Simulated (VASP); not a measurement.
# BaTaO3 (Pm-3m) in VASP: further runs

One crystal, BaTaO3, is run at these levels: LDA; tasks: single point, relaxation of cell and atoms.

Program: VASP 6.6.1. These are calculated values, not measurements. Logs are shortened: lines on timing, memory, paths and dates and some standing lists are left out, and cuts for length are marked.

**1. The structure**

It takes space group Pm-3m (No. 221, cubic). Conventional cell: a = 4.038 Å, b = 4.038 Å, c = 4.038 Å, α = 90.00°, β = 90.00°, γ = 90.00°. Around Ba (site symmetry m-3m) lie 12 O at 2.86 Å. Ta (site symmetry m-3m) is surrounded by 6 O at 2.02 Å. O (site symmetry 4/mmm) has 2 Ta at 2.02 Å as nearest neighbours.

The cell was built by a generator and needn't be a form met in nature.

**2. Single point, LDA**

The input, INCAR:

```
PREC = Accurate
ENCUT = 520
EDIFF = 1E-6
ISMEAR = -1
SIGMA = 0.02
LREAL = F
LASPH = T
NELM = 80
ALGO = Normal
ISIF = 2
LWAVE = F
LCHARG = T
GGA = CA
LELF = T
LVHAR = T
NBANDS = 28
```

The input, KPOINTS:

```
regular mesh
0
Gamma
  6 6 6
```

The input, POSCAR:

```
BaTaO3
1.0
    4.0376122168      0.0000000000      0.0000000000
    0.0000000000      4.0376122168      0.0000000000
    0.0000000000      0.0000000000      4.0376122168
Ba Ta O
1 1 3
Direct
    0.0000000000      0.0000000000      0.0000000000
    0.5000000000      0.5000000000      0.5000000000
    0.5000000000      0.5000000000      0.0000000000
    0.5000000000      0.0000000000      0.5000000000
    0.0000000000      0.5000000000      0.5000000000
```

Potentials or basis: VASP PAW LDA potentials, release 64 (Ba_sv, Ta_pv, O).

Command:

```console
cat potpaw_LDA.64/Ba_sv/POTCAR potpaw_LDA.64/Ta_pv/POTCAR potpaw_LDA.64/O/POTCAR > POTCAR
mpirun -np 1 vasp_std > vasp.out
```

OUTCAR:

```text
PREC = Accurate
   ENCUT = 520
   EDIFF = 1E-6
   ISMEAR = -1
   LREAL = F
   LASPH = T
   NELM = 80
   ISIF = 2
   GGA = CA

 ion  position               nearest neighbor table
   1  0.000  0.000  0.000-   3 2.86   4 2.86   5 2.86   4 2.86   5 2.86   3 2.86   5 2.86   5 2.86
                             3 2.86   4 2.86   4 2.86   3 2.86   2 3.50   2 3.50   2 3.50   2 3.50
   2  0.500  0.500  0.500-   3 2.02   4 2.02   5 2.02   3 2.02   4 2.02   5 2.02   1 3.50   1 3.50
                             1 3.50   1 3.50   1 3.50   1 3.50   1 3.50   1 3.50
   3  0.500  0.500  0.000-   2 2.02   2 2.02   1 2.86   1 2.86   1 2.86   1 2.86
   4  0.500  0.000  0.500-   2 2.02   2 2.02   1 2.86   1 2.86   1 2.86   1 2.86
   5  0.000  0.500  0.500-   2 2.02   2 2.02   1 2.86   1 2.86   1 2.86   1 2.86

  LATTYP: Found a simple cubic cell.
 ALAT       =     4.0376122168

  Lattice vectors:

 A1 = (   4.0376122168,   0.0000000000,   0.0000000000)
 A2 = (   0.0000000000,   4.0376122168,   0.0000000000)
 A3 = (   0.0000000000,   0.0000000000,   4.0376122168)

Analysis of symmetry for initial positions (statically):
=====================================================================
 Subroutine PRICEL returns:
 Original cell was already a primitive cell.

 Routine SETGRP: Setting up the symmetry group for a
 simple cubic supercell.

 Subroutine GETGRP returns: Found 48 space group operations
 (whereof 48 operations were pure point group operations)
 out of a pool of 48 trial point group operations.

The static configuration has the point symmetry O_h .

Analysis of symmetry for dynamics (positions and initial velocities):
=====================================================================
 Subroutine PRICEL returns:
 Original cell was already a primitive cell.

 Routine SETGRP: Setting up the symmetry group for a
 simple cubic supercell.

 Subroutine GETGRP returns: Found 48 space group operations
 (whereof 48 operations were pure point group operations)
 out of a pool of 48 trial point group operations.

The dynamic configuration has the point symmetry O_h .

 Subroutine INISYM returns: Found 48 space group operations
 (whereof 48 operations are pure point group operations),
 and found     1 'primitive' translations

----------------------------------------------------------------------------------------

                                     Primitive cell

  volume of cell :      65.8224

  direct lattice vectors                    reciprocal lattice vectors
     4.037612217  0.000000000  0.000000000     0.247671135  0.000000000  0.000000000
     0.000000000  4.037612217  0.000000000     0.000000000  0.247671135  0.000000000
     0.000000000  0.000000000  4.037612217     0.000000000  0.000000000  0.247671135

  length of vectors
     4.037612217  4.037612217  4.037612217     0.247671135  0.247671135  0.247671135

  position of ions in fractional coordinates (direct lattice)
     0.000000000  0.000000000  0.000000000
     0.500000000  0.500000000  0.500000000
     0.500000000  0.500000000  0.000000000
     0.500000000  0.000000000  0.500000000
     0.000000000  0.500000000  0.500000000

  ion indices of the primitive-cell ions
   primitive index   ion index
                 1           1
                 2           2
                 3           3
                 4           4
                 5           5

----------------------------------------------------------------------------------------

 KPOINTS: regular mesh

Automatic generation of k-mesh.
 Grid dimensions read from file:
 generate k-points for:    6    6    6

 Generating k-lattice:

  Cartesian coordinates                     Fractional coordinates (reciprocal lattice)
     0.041278522  0.000000000  0.000000000     0.166666667  0.000000000  0.000000000
     0.000000000  0.041278522  0.000000000     0.000000000  0.166666667  0.000000000
     0.000000000  0.000000000  0.041278522     0.000000000  0.000000000  0.166666667

  Length of vectors
     0.041278522  0.041278522  0.041278522

  Shift w.r.t. Gamma in fractional coordinates (k-lattice)
     0.000000000  0.000000000  0.000000000

 Subroutine IBZKPT returns following result:
 ===========================================

 Found     20 irreducible k-points:

 Following reciprocal coordinates:
            Coordinates               Weight
  0.000000  0.000000  0.000000      1.000000
  0.166667  0.000000  0.000000      6.000000
  0.333333  0.000000  0.000000      6.000000
  0.500000  0.000000  0.000000      3.000000
  0.166667  0.166667  0.000000     12.000000
  0.333333  0.166667  0.000000     24.000000
[... 12 lines left out ...]
  0.500000  0.500000  0.333333      6.000000
  0.500000  0.500000  0.500000      1.000000
   k-points           NKPTS =     20   k-points in BZ     NKDIM =     20   number of bands    NBANDS=     28
   number of dos      NEDOS =    301   number of ions     NIONS =      5
   total plane-waves  NPLWV =  27000
   dimension x,y,z NGX =    30 NGY =   30 NGZ =   30
   dimension x,y,z NGXF=    60 NGYF=   60 NGZF=   60
   ions per type =               1   1   3
   NGX,Y,Z   is equivalent  to a cutoff of  12.35, 12.35, 12.35 a.u.
   NGXF,Y,Z  is equivalent  to a cutoff of  24.70, 24.70, 24.70 a.u.
 SYSTEM =  unknown system
   PREC   = accura    normal or accurate (medium, high low for compatibility)
   ISTART =      0    job   : 0-new  1-cont  2-samecut
   ICHARG =      2    charge: 1-file 2-atom 10-const
   ISPIN  =      1    spin polarized calculation?
   LNONCOLLINEAR =      F non collinear calculations
   LSORBIT =      F    spin-orbit coupling
   LASPH  =      T    aspherical Exc in radial PAW
   ENCUT  =  520.0 eV  38.22 Ry    6.18 a.u.   7.51  7.51  7.51*2*pi/ulx,y,z
   NELM   =     80;   NELMIN=  2; NELMDL= -5     # of ELM steps
   EDIFF  = 0.1E-05   stopping-criterion for ELM
   LREAL  =      F    real-space projection
   EDIFFG = 0.1E-04   stopping-criterion for IOM
   NSW    =      0    number of steps for IOM
   IBRION =     -1    ionic relax: 0-MD 1-quasi-New 2-CG
   NFREE  =      0    steps in history (QN), initial steepest desc. (CG)
   ISIF   =      2    stress and relaxation
   ISYM   =      2    0-nonsym 1-usesym 2-fastsym
   POTIM  = 0.5000    time-step for ionic-motion
   TEBEG  =    0.0;   TEEND  =   0.0 temperature during run
   PSTRESS=    0.0 pullay stress
   NELECT =      39.0000    total number of electrons
   NUPDOWN=      -1.0000    fix difference up-down
   EMIN   =  10.00;   EMAX   =-10.00  energy-range for DOS
   EFERMI =   0.00;   METHOD = LEGACY
   ISMEAR =    -1;   SIGMA  =   0.02  broadening in eV -4-tet -1-fermi 0-gaus
   EFERMI_NEDOS =   21; number of points for ismear=-14 and -15
   IALGO  =     38    algorithm
   IMIX   =      4    mixing-type and parameters
     AMIX     =   0.40;   BMIX     =  1.00
     AMIX_MAG =   1.60;   BMIX_MAG =  1.00
  volume/ion in A,a.u.               =      13.16        88.84
  Fermi-wavevector in a.u.,A,eV,Ry     =   1.375008  2.598388 25.723799  1.890646
  Thomas-Fermi vector in A             =   2.500382
   LORBIT       =      0    0 simple, 1 ext, 2 COOP (PROOUT), +10 PAW based schemes
   GGA     = CA    functional components
   LHFCALC =     F    Hartree Fock is set to
   AEXX    =    0.0000 exact exchange contribution
   IVDW    =     0    specifies the selected vdW correction
   LEPSILON=     F    determine dielectric tensor
   LRPA    =     F    only Hartree local field effects (RPA)
 non-spin polarized calculation
  energy-cutoff  :      520.00
  volume of cell :       65.82
 maximum number of plane-waves:      1800
   NGX = 15   NGY = 15   NGZ = 15

 number of electron      38.9999976 magnetization

 Free energy of the ion-electron system (eV)
  ---------------------------------------------------
  ext. energy  EPLUGINS =         0.00000000
  ---------------------------------------------------
  free energy    TOTEN  =       -47.32332520 eV

  energy without entropy =      -47.32103082  energy(sigma->0) =      -47.32217801

 E-fermi :   6.5232     XC(G=0): -11.8850

 val. band max:        6.4375299858   @ k =   0.1667   0.1667   0.0000
 cond. band min:       6.5335285194   @ k =   0.1667   0.1667   0.1667
 fundamental gap:      0.0959985336
 Fermi energy:         6.5231595852

 k-point     1 :       0.0000    0.0000    0.0000
  band No.  band energies     occupation
      1     -29.6033      2.00000
      2     -29.6033      2.00000
      3     -29.6033      2.00000
      4     -21.9489      2.00000
      5     -14.1870      2.00000
      6     -13.6050      2.00000
[... 20 lines left out ...]
     27      10.3506      0.00000
     28      11.9259      0.00000

 k-point     2 :       0.1667    0.0000    0.0000
  band No.  band energies     occupation
      1     -29.6287      2.00000
      2     -29.6023      2.00000
      3     -29.6023      2.00000
      4     -21.9178      2.00000
      5     -14.1972      2.00000
      6     -13.5961      2.00000
[... 20 lines left out ...]
     27      11.3196      0.00000
     28      11.5743      0.00000

 k-point     3 :       0.3333    0.0000    0.0000
  band No.  band energies     occupation
      1     -29.6787      2.00000
      2     -29.6003      2.00000
      3     -29.6003      2.00000
      4     -21.8546      2.00000
      5     -14.3338      2.00000
      6     -13.5782      2.00000
[... 20 lines left out ...]
     27      11.0970      0.00000
     28      12.1622      0.00000

 k-point     4 :       0.5000    0.0000    0.0000
  band No.  band energies     occupation
      1     -29.7034      2.00000
      2     -29.5993      2.00000
      3     -29.5993      2.00000
      4     -21.8225      2.00000
      5     -14.4206      2.00000
      6     -13.5693      2.00000
[... 20 lines left out ...]
     27      12.0134      0.00000
     28      12.0392      0.00000

 k-point     5 :       0.1667    0.1667    0.0000
  band No.  band energies     occupation
      1     -29.6281      2.00000
      2     -29.6269      2.00000
      3     -29.6013      2.00000
      4     -21.8904      2.00000
      5     -14.1469      2.00000
      6     -13.4979      2.00000
[... 20 lines left out ...]
     27      11.5303      0.00000
     28      11.7937      0.00000

 k-point     6 :       0.3333    0.1667    0.0000
  band No.  band energies     occupation
      1     -29.6772      2.00000
      2     -29.6252      2.00000
      3     -29.5994      2.00000
      4     -21.8350      2.00000
      5     -14.1974      2.00000
      6     -13.4762      2.00000
[... 339 lines left out ...]
      5     -13.3687      2.00000
      6     -13.0350      2.00000
[... 20 lines left out ...]
     27      11.7246      0.00000
     28      14.5942      0.00000

 k-point    18 :       0.5000    0.3333    0.3333
  band No.  band energies     occupation
      1     -29.6944      2.00000
      2     -29.6696      2.00000
      3     -29.6690      2.00000
      4     -21.7277      2.00000
      5     -13.2634      2.00000
      6     -13.0013      2.00000
[... 20 lines left out ...]
     27      12.5486      0.00000
     28      14.4691      0.00000

 k-point    19 :       0.5000    0.5000    0.3333
  band No.  band energies     occupation
      1     -29.6931      2.00000
      2     -29.6931      2.00000
      3     -29.6681      2.00000
      4     -21.7115      2.00000
      5     -13.0933      2.00000
      6     -12.8326      2.00000
[... 20 lines left out ...]
     27      12.9812      0.00000
     28      14.6993      0.00000

 k-point    20 :       0.5000    0.5000    0.5000
  band No.  band energies     occupation
      1     -29.6919      2.00000
      2     -29.6919      2.00000
      3     -29.6919      2.00000
      4     -21.6952      2.00000
      5     -12.7869      2.00000
      6     -12.7869      2.00000
[... 20 lines left out ...]
     27      12.8304      0.00000
     28      14.3550      0.00000

------------------------ aborting loop because EDIFF is reached ----------------------------------------

  FORCE on cell =-STRESS in cart. coord.  units (eV):
  Direction    XX          YY          ZZ          XY          YZ          ZX
  --------------------------------------------------------------------------------------
  -------------------------------------------------------------------------------------
  Total        1.0323636      1.0323636      1.0323636     -0.0000000     -0.0000000     -0.0000000
  in kB       25.1286666     25.1286666     25.1286666     -0.0000000     -0.0000000     -0.0000000
  external PRESSURE =      25.1286666 kB  Pullay stress =       0.0000000 kB

 VOLUME and BASIS-vectors are now :
 -----------------------------------------------------------------------------
  energy-cutoff  :      520.00
  volume of cell :       65.82
      direct lattice vectors                 reciprocal lattice vectors
     4.037612217  0.000000000  0.000000000     0.247671135  0.000000000  0.000000000
     0.000000000  4.037612217  0.000000000     0.000000000  0.247671135  0.000000000
     0.000000000  0.000000000  4.037612217     0.000000000  0.000000000  0.247671135

 POSITION                                       TOTAL-FORCE (eV/Angst)
 -----------------------------------------------------------------------------------
      0.00000      0.00000      0.00000         0.000000      0.000000      0.000000
      2.01881      2.01881      2.01881         0.000000      0.000000      0.000000
      2.01881      2.01881      0.00000         0.000000      0.000000      0.000000
      2.01881      0.00000      2.01881         0.000000      0.000000      0.000000
      0.00000      2.01881      2.01881         0.000000      0.000000      0.000000
 -----------------------------------------------------------------------------------
    total drift:                                0.000000      0.000000     -0.000000

  FREE ENERGIE OF THE ION-ELECTRON SYSTEM (eV)
  ---------------------------------------------------
  free  energy   TOTEN  =       -47.3233252021 eV

  energy  without entropy=      -47.3210308196  energy(sigma->0) =      -47.32217801
```

It took 27 s on 1 thread of Intel Xeon Platinum 8259CL at 2.50GHz (Skylake/Cascade Lake), shared host; peak memory 0.17 GiB.

What came out:

| Quantity | Value |
| --- | --- |
| Free energy | -47.3233 eV |
| Pressure | 2.5 GPa |
| Band gap on the k mesh | none (metal or under the smearing width) |

Caveat: an odd number of electrons without spin polarisation forces a metal; a magnetic or distorted state may lie lower. Spin-orbit coupling is left out, which matters for the levels of Ba, Ta.

[end of part 1 of 2]
